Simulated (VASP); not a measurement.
# GW on GaN, part 2 of 4

How does the gap of GaN change from the starting functional to GW? The cell is of the wurtzite type, one of the forms listed for this formula, which need not be the common one. The start is a cell from a database of measured crystal structures.

VASP 6.6.1, plane waves and PAW; the level of theory is named at each step.

So far. Step 2 (Relaxation): At LDA, with these data sets, the largest force is down to 5.7e-4 eV/Å.

The database entry behind the starting cell differs from later determinations by our own check (about 0.3 % short, ideal inner coordinate), so it need not match the best structure at ambient conditions.

## 3. Ground state

This step: LDA; plane waves and PAW (Ga_d_GW, N_GW) (VASP 6.6.1).

The orbitals come from a self-consistent LDA run with a tight EDIFF and a narrow smearing. KPOINTS_OPT adds the bands along a path, which shows whether the mesh holds the band edges.

Input file INCAR:

```
SYSTEM = GaN
PREC = Accurate
ENCUT = 450
EDIFF = 1E-08
NELM = 100
ISMEAR = 0
SIGMA = 0.01
LREAL = .FALSE.
ALGO = Normal
GGA = CA
NBANDS = 24
LORBIT = 11
LWAVE = .TRUE.
LCHARG = .FALSE.
KPAR = 8
```

Input file POSCAR:

```
GaN
1.0
    3.1800000000      0.0000000000      0.0000000000
   -1.5900000000      2.7539607840      0.0000000000
    0.0000000000      0.0000000000      5.1660000000
Ga N
2 2
Direct
    0.6666666667      0.3333333333      0.4989852932
    0.3333333333      0.6666666667      0.9989852932
    0.6666666667      0.3333333333      0.8760147068
    0.3333333333      0.6666666667      0.3760147068
```

Input file KPOINTS:

```
Automatic mesh
0
Gamma
6 6 4
0 0 0
```

Input file KPOINTS_OPT:

```
Line mode
12
Line-mode
Reciprocal
  0.00000000   0.00000000   0.00000000 GAMMA
  0.50000000   0.00000000   0.00000000 M

  0.50000000   0.00000000   0.00000000 M
  0.33333333   0.33333333   0.00000000 K

  0.33333333   0.33333333   0.00000000 K
  0.00000000   0.00000000   0.00000000 GAMMA

  0.00000000   0.00000000   0.00000000 GAMMA
  0.00000000   0.00000000   0.50000000 A

  0.00000000   0.00000000   0.50000000 A
  0.50000000   0.00000000   0.50000000 L

  0.50000000   0.00000000   0.50000000 L
  0.33333333   0.33333333   0.50000000 H

  0.33333333   0.33333333   0.50000000 H
  0.00000000   0.00000000   0.50000000 A

  0.50000000   0.00000000   0.50000000 L
  0.50000000   0.00000000   0.00000000 M

  0.33333333   0.33333333   0.00000000 K
  0.33333333   0.33333333   0.50000000 H
```

The projector-augmented-wave data sets are Ga_d_GW and N_GW (LDA family, release 64).

On the command line:

```
mpirun -np 8 vasp_std
```

The program printed:

```text
[banner, memory and clock lines left out]
running    8 mpi-ranks, on    1 nodes
 distrk:  each k-point on    1 cores,    8 groups
 distr:  one band on    1 cores,    1 groups

 POSCAR found type information on POSCAR GaN
 POSCAR found :  2 types and       4 ions
 [... a notice as in an earlier step ...]

 LDA part: xc-table for (Slater(with rela. corr.)+CA(PZ))
 , standard interpolation
 POSCAR, INCAR and KPOINTS ok, starting setup
 FFT: planning ... GRIDC
 FFT: planning ... GRID_SOFT
 FFT: planning ... GRID
 WAVECAR not read
 entering main loop
       N       E                     dE             d eps       ncg     rms          rms(c)
DAV:   1     0.385953670726E+03    0.38595E+03   -0.18554E+04  1008   0.233E+03
DAV:   2     0.199702478661E+02   -0.36598E+03   -0.35275E+03  1168   0.543E+02
DAV:   3    -0.298811726266E+02   -0.49851E+02   -0.49328E+02  1216   0.236E+02
DAV:   4    -0.318830288817E+02   -0.20019E+01   -0.19981E+01  1360   0.564E+01
DAV:   5    -0.319297506166E+02   -0.46722E-01   -0.46714E-01  1280   0.786E+00    0.158E+01
DAV:   6    -0.279406010065E+02    0.39891E+01   -0.12931E+01  1936   0.628E+01    0.736E+00
DAV:   7    -0.279438608445E+02   -0.32598E-02   -0.11819E+00  1320   0.120E+01    0.460E+00
DAV:   8    -0.279063752411E+02    0.37486E-01   -0.23608E-01  1696   0.715E+00    0.930E-01
DAV:   9    -0.278914624241E+02    0.14913E-01   -0.68917E-02  1640   0.554E+00    0.106E-01
DAV:  10    -0.278918130133E+02   -0.35059E-03   -0.57933E-03  1552   0.952E-01    0.360E-02
DAV:  11    -0.278918353566E+02   -0.22343E-04   -0.16550E-04  1560   0.216E-01    0.105E-02
DAV:  12    -0.278918353107E+02    0.45878E-07   -0.14329E-05  1440   0.110E-01    0.499E-03
DAV:  13    -0.278918349625E+02    0.34816E-06   -0.36857E-06  1488   0.224E-02    0.606E-04
DAV:  14    -0.278918349389E+02    0.23665E-07   -0.13616E-07  1528   0.536E-03    0.410E-04
DAV:  15    -0.278918349236E+02    0.15220E-07   -0.87437E-09   904   0.160E-03    0.256E-04
DAV:  16    -0.278918349149E+02    0.87075E-08   -0.10797E-08   768   0.212E-03
   1 F= -.27891835E+02 E0= -.27891835E+02  d E =-.311940E-69
 Start KPOINTS_OPT (optional k-point list driver)
k-point batch [1-21\108]
       N       E                     dE             ncg
DAV:   1     0.464434350133E+04   -0.15356E+05     1008
DAV:   2    -0.275781999645E+04   -0.74022E+04     1072
DAV:   3    -0.378234155245E+04   -0.10245E+04     1304
DAV:   4    -0.382230660806E+04   -0.39965E+02     1288
DAV:   5    -0.382367415213E+04   -0.13675E+01     1384
DAV:   6    -0.382372689973E+04   -0.52748E-01     1408
DAV:   7    -0.382372805946E+04   -0.11597E-02     1408
DAV:   8    -0.382372810529E+04   -0.45831E-04     1464
DAV:   9    -0.382372810624E+04   -0.94931E-06     1392
DAV:  10    -0.382372810626E+04   -0.22741E-07      976
DAV:  11    -0.382372810626E+04   -0.19563E-08      920
[...]
k-point batch [106-108\108]
       N       E                     dE             ncg
DAV:   1     0.249436739977E+05   -0.39114E+04      144
DAV:   2     0.238745347659E+05   -0.10691E+04      144
DAV:   3     0.237276797141E+05   -0.14686E+03      192
DAV:   4     0.237221544832E+05   -0.55252E+01      176
DAV:   5     0.237220014409E+05   -0.15304E+00      184
DAV:   6     0.237219912070E+05   -0.10234E-01      216
DAV:   7     0.237219911038E+05   -0.10313E-03      176
DAV:   8     0.237219910969E+05   -0.69726E-05      216
DAV:   9     0.237219910968E+05   -0.45191E-07      176
DAV:  10     0.237219910968E+05   -0.12151E-08      112
 writing wavefunctions
```

Run time: 15 s. Hardware: 8 MPI ranks of AMD EPYC 7R43, shared host; peak memory 1.1 GiB.

OUTCAR, selected parts (step 3):

```text
 Found     21 irreducible k-points:

   k-points           NKPTS =     21   k-points in BZ     NKDIM =     21   number of bands    NBANDS=     24

   dimension x,y,z NGX =    24 NGY =   24 NGZ =   36
   dimension x,y,z NGXF=    48 NGYF=   48 NGZF=   72

   ENCUT  =  450.0 eV  33.07 Ry    5.75 a.u.   5.50  5.50  8.94*2*pi/ulx,y,z

   NELECT =      36.0000    total number of electrons

 E-fermi :   5.0935

 k-point     1 :       0.0000    0.0000    0.0000
  band No.  band energies     occupation
    ...
     14       3.9094      2.00000
     15       3.9094      2.00000
     16       4.9426      2.00000
     17       4.9708      2.00000
     18       4.9708      2.00000
     19       6.9720      0.00000
     20       9.1694      0.00000
     21      14.0919      0.00000
     22      14.7104      0.00000
     23      14.7104      0.00000
    ...

 k-point     2 :       0.1667    0.0000    0.0000
  band No.  band energies     occupation
    ...
     14       2.1954      2.00000
     15       3.2577      2.00000
     16       3.3860      2.00000
     17       4.6485      2.00000
     18       4.7235      2.00000
     19       8.4534      0.00000
     20      10.4414      0.00000
     21      13.0081      0.00000
     22      13.7827      0.00000
     23      15.2946      0.00000
    ...

  Total       -1.5225266     -1.5225266     -1.2394976      0.0000000     -0.0000000      0.0000000
  in kB      -53.9183009    -53.9183009    -43.8951968      0.0000000     -0.0000000      0.0000000
  external PRESSURE =     -50.5772662 kB  Pullay stress =       0.0000000 kB

  energy-cutoff  :      450.00
  volume of cell :       45.24
      direct lattice vectors                 reciprocal lattice vectors
     3.180000000  0.000000000  0.000000000     0.314465409  0.181556688  0.000000000
    -1.590000000  2.753960784  0.000000000     0.000000000  0.363113377  0.000000000
     0.000000000  0.000000000  5.166000000     0.000000000  0.000000000  0.193573364

 POSITION                                       TOTAL-FORCE (eV/Angst)
 -----------------------------------------------------------------------------------
      1.59000      0.91799      2.57776         0.000000     -0.000000      0.000275
     -0.00000      1.83597      5.16076        -0.000000      0.000000      0.000275
      1.59000      0.91799      4.52549        -0.000000      0.000000     -0.000275
     -0.00000      1.83597      1.94249         0.000000     -0.000000     -0.000275
 -----------------------------------------------------------------------------------
    total drift:                               -0.000000     -0.000000     -0.001136

  FREE ENERGIE OF THE ION-ELECTRON SYSTEM (eV)
  ---------------------------------------------------
  free  energy   TOTEN  =       -27.8918349149 eV

  energy  without entropy=      -27.8918349149  energy(sigma->0) =      -27.89183491

 total charge
# of ion       s       p       d       tot
------------------------------------------
    1        0.790   0.921  10.132  11.843
    2        0.790   0.921  10.132  11.843
    3        1.186   2.452   0.000   3.637
    4        1.186   2.452   0.000   3.637
--------------------------------------------------
tot          3.952   6.744  20.264  30.960

[... 3 parts as in an earlier step ...]

[... 7 further parts left out ...]
```

This step gave:

| Quantity | Value |
| --- | --- |
| free energy (TOTEN) | -27.89 eV |
| Fermi energy | 5.093 eV |
| pressure | -5.058 GPa |
| least gap on mesh and path | 2.001 eV |
| least direct gap on mesh and path | 2.001 eV |

The highest empty bands on the path are converged less tightly, to about 0.1 eV. Electronic bands along the path, in eV, zero at the valence-band top; v1 is the highest filled band, c1 the lowest empty one:

```csv
point,v4,v3,v2,v1,c1,c2,c3,c4
Γ,-1.06,-0.03,0.00,0.00,2.00,4.20,9.12,9.74
0.45 of the way,-2.56,-1.91,-0.59,-0.43,4.10,5.82,7.46,8.50
M,-4.29,-2.81,-2.26,-1.01,4.92,5.54,5.96,8.55
0.45 of the way,-4.27,-3.56,-2.39,-1.80,5.56,6.28,6.46,8.42
K,-5.41,-3.04,-3.04,-2.78,5.02,7.77,7.77,8.31
0.45 of the way,-4.02,-2.73,-1.24,-1.08,5.27,6.75,7.16,7.48
Γ,-1.06,-0.03,0.00,0.00,2.00,4.20,9.12,9.74
0.45 of the way,-0.94,-0.94,-0.14,-0.14,3.03,4.30,8.78,9.58
A,-0.54,-0.54,-0.54,-0.54,4.25,4.25,8.37,8.37
0.45 of the way,-2.05,-2.05,-1.22,-1.22,5.25,5.25,7.52,7.52
L,-1.99,-1.99,-1.91,-1.91,4.33,4.33,7.67,7.67
0.45 of the way,-3.12,-3.12,-1.62,-1.62,5.17,5.17,8.00,8.00
H,-4.29,-4.29,-1.49,-1.49,6.38,6.38,7.22,7.22
0.45 of the way,-2.35,-2.35,-1.89,-1.89,5.64,5.64,7.67,7.67
A,-0.54,-0.54,-0.54,-0.54,4.25,4.25,8.37,8.37
jump to L,-1.99,-1.99,-1.91,-1.91,4.33,4.33,7.67,7.67
0.45 of the way,-3.20,-2.54,-1.67,-1.37,4.17,4.96,7.61,7.68
M,-4.29,-2.81,-2.26,-1.01,4.92,5.54,5.96,8.55
jump to K,-5.41,-3.04,-3.04,-2.78,5.02,7.77,7.77,8.31
0.45 of the way,-5.16,-3.21,-2.33,-2.33,5.66,7.25,7.25,8.13
H,-4.29,-4.29,-1.49,-1.49,6.38,6.38,7.22,7.22
```

Of the projections kept (Ga, N), the largest for each band there, as a share of the weight inside these atoms' spheres; weight between the spheres isn't counted:

```csv
point,v4,v3,v2,v1,c1,c2,c3,c4
Γ,N 0.71,N 0.78,N 0.78,N 0.78,N 0.61,Ga 0.70,N 0.82,Ga 1.00
M,N 0.53,N 0.65,N 0.63,N 0.72,Ga 0.88,Ga 0.58,Ga 0.51,N 0.65
K,N 0.54,N 0.60,N 0.60,N 0.62,Ga 0.88,N 0.57,N 0.57,N 0.73
Γ,N 0.71,N 0.78,N 0.78,N 0.78,N 0.61,Ga 0.70,N 0.82,Ga 1.00
A,N 0.74,N 0.74,N 0.74,N 0.74,N 0.54,N 0.54,Ga 0.62,Ga 0.62
L,N 0.67,N 0.67,N 0.68,N 0.68,Ga 0.72,Ga 0.72,Ga 0.76,Ga 0.76
```

The electronic bands as a text plot (rows in eV, shown from -7.2 to 7.2 only):

```
    6.9 |    +     +   + +                     +           +   ++
    6.3 |     ++  +     + ++                  +++           +  ++
    5.7 |   ++++++++    +   +                +   +++++        +
    5.1 |  +  ++++  ++++ +           +++    +             ++++
    4.5 |++  +            +  +  +++++   ++++          ++++ +
    3.9 |   +              +  ++  +                      ++
    3.3 |  +                +   ++
    2.7 | +
    2.1 |+                   +++
    1.5 |
    0.9 |
    0.3 |
   -0.3 |*****             *********                    *
   -0.9 |** ******       **  *********                **   **
   -1.5 |***  *   *     ** ***  *     ***  *******  **   **     *
   -2.1 |  *** *****   *  * *    *   *******      ****   * **  *
   -2.7 |   * **** ***** * **               *     *       *****
   -3.3 |    *    * *** * **      *          *   *        *   **
   -3.9 |   *      *   * **        ***        * *     ***  *    *
   -4.5 |    *******   ***        *   *        *    **      *   *
   -5.1 |     ******* *                *           *         ***
   -5.7 |           *****        *      *        **        ****
   -6.3 |   ********     ***    *        *   ****        ** *  **
   -6.9 |***                ****          ***            ***
         Γ      M    K        Γ   A       L    H       A|L M|K  H
```

The cell has a gap of 2.00 eV on mesh and path and a pressure of -5.1 GPa, which holds the misfit of the given cell and coordinates with this functional, and any error of cutoff, mesh and data sets. Spin-orbit coupling is left out, which can shift or reorder these edges.

## 4. Empty bands, pseudo set GW light

The next step needs empty bands that the ground-state run didn't converge, so the Hamiltonian is diagonalised exactly for NBANDS bands, in a single step. LOPTICS writes the k-derivatives of the orbitals (WAVEDER), which give the long-wavelength limit of the screening.

Input file INCAR:

```
SYSTEM = GaN
PREC = Accurate
ENCUT = 450
ISMEAR = 0
SIGMA = 0.01
LREAL = .FALSE.
GGA = CA
NBANDS = 296
ALGO = Exact
NELM = 1
LWAVE = .TRUE.
LCHARG = .FALSE.
LOPTICS = .TRUE.
NEDOS = 1000
CSHIFT = 0.1
```

POSCAR is that of step 3.

KPOINTS is that of step 3.

On the command line:

```
mpirun -np 8 vasp_std
```

The program printed:

```text
[banner, memory and clock lines left out]
running    8 mpi-ranks, on    1 nodes
 distrk:  each k-point on    8 cores,    1 groups
 distr:  one band on    1 cores,    8 groups

 POSCAR found type information on POSCAR GaN
 POSCAR found :  2 types and       4 ions
 [... a notice as in an earlier step ...]

 LDA part: xc-table for (Slater(with rela. corr.)+CA(PZ))
 , standard interpolation
 found WAVECAR, reading the header
  number of bands has changed, file:    24 present:   296
  trying to continue reading WAVECAR, but it might fail
 POSCAR, INCAR and KPOINTS ok, starting setup
 FFT: planning ... GRIDC
 FFT: planning ... GRID_SOFT
 FFT: planning ... GRID
 reading WAVECAR
 random initialization beyond band           24
 the WAVECAR file was read successfully
 initial charge from wavefunction
 entering main loop
       N       E                     dE             d eps       ncg     rms          rms(c)
DIA:   1    -0.278918349208E+02   -0.27892E+02    0.00000E+00     0   0.000E+00
   1 F= -.27891835E+02 E0= -.27891835E+02  d E =-.150435E-43
 writing wavefunctions
 optical routines
 imaginary and real dielectric function
 recalculating local potential from charge density
 direction            1
 direction            2
 direction            3
```

Run time: 16 s. Hardware: 8 MPI ranks; peak memory 1.3 GiB; 2 min of CPU time.

From OUTCAR (step 4):

```text
 Found     21 irreducible k-points:

   k-points           NKPTS =     21   k-points in BZ     NKDIM =     21   number of bands    NBANDS=    296

   NELECT =      36.0000    total number of electrons

 E-fermi :   5.0663

 k-point     1 :       0.0000    0.0000    0.0000
  band No.  band energies     occupation
    ...
     14       3.9094      2.00000
     15       3.9094      2.00000
     16       4.9426      2.00000
     17       4.9707      2.00000
     18       4.9707      2.00000
     19       6.9720      0.00000
     20       9.1694      0.00000
     21      14.0919      0.00000
     22      14.7104      0.00000
     23      14.7104      0.00000
    ...

 k-point     2 :       0.1667    0.0000    0.0000
  band No.  band energies     occupation
    ...
     14       2.1953      2.00000
     15       3.2577      2.00000
     16       3.3860      2.00000
     17       4.6485      2.00000
     18       4.7234      2.00000
     19       8.4533      0.00000
     20      10.4414      0.00000
     21      13.0081      0.00000
     22      13.7827      0.00000
     23      15.2946      0.00000
    ...

  Total       -1.5293660     -1.5293660     -1.2463218      0.0000000      0.0000000     -0.0000000
  in kB      -54.1605099    -54.1605099    -44.1368684      0.0000000      0.0000000     -0.0000000
  external PRESSURE =     -50.8192960 kB  Pullay stress =       0.0000000 kB

 POSITION                                       TOTAL-FORCE (eV/Angst)
 -----------------------------------------------------------------------------------
      1.59000      0.91799      2.57776         0.000000      0.000000      0.000269
     -0.00000      1.83597      5.16076         0.000000     -0.000000      0.000269
      1.59000      0.91799      4.52549        -0.000000     -0.000000     -0.000269
     -0.00000      1.83597      1.94249        -0.000000      0.000000     -0.000269
 -----------------------------------------------------------------------------------
    total drift:                               -0.000000     -0.000000     -0.001111

  FREE ENERGIE OF THE ION-ELECTRON SYSTEM (eV)
  ---------------------------------------------------
  free  energy   TOTEN  =       -27.8918349208 eV

  energy  without entropy=      -27.8918349208  energy(sigma->0) =      -27.89183492

 plasma frequency squared (from intraband transitions) (eV^2)
  --------------------------------------------------------------------------------------
       0.000       0.000       0.000
      -0.000       0.000       0.000
       0.000       0.000       0.000

[... 8 parts as in an earlier step ...]

[... 5 further parts left out ...]
```

The gap is read on the k-mesh alone, so it is an upper bound where the band edges lie off the mesh, and a coarse mesh can show a gap where there is none.

A gap read on the k-mesh alone can miss the band edges.

This step gave:

| Quantity | Value |
| --- | --- |
| gap on the k-mesh | 2.001 eV |
| least direct gap on the k-mesh | 2.001 eV |

WAVECAR now holds 296 bands for 36 electrons. Its independent-particle dielectric tensor has xx, yy, zz = 6.4, 6.4, 6.4 on this mesh. It isn't tested for convergence in mesh or bands and lacks local fields, and at a small direct gap a coarse mesh makes it too large, which overscreens the GW step.

(Part 2 of 4 ends here.)

[Lines on the potential files, build, host, timing and source positions are cut from VASP's logs without a mark.]

[Logs are printed without paths, hosts, clocks, repeated set-up lines and the standing remarks that a program may print on its own settings, such as how far it seeks lower states.]

[Hosts, paths, dates, database ids (printed as entryN), source tags and the programs' standing remarks are cut or masked in the printed files.]

[Pressures printed for these runs are not shown converged in the cutoff: they can be off by several GPa and have the wrong sign.]

[In band tables of VASP the shares of atoms and orbitals are scaled to a sum of 1 inside the atoms' spheres.]
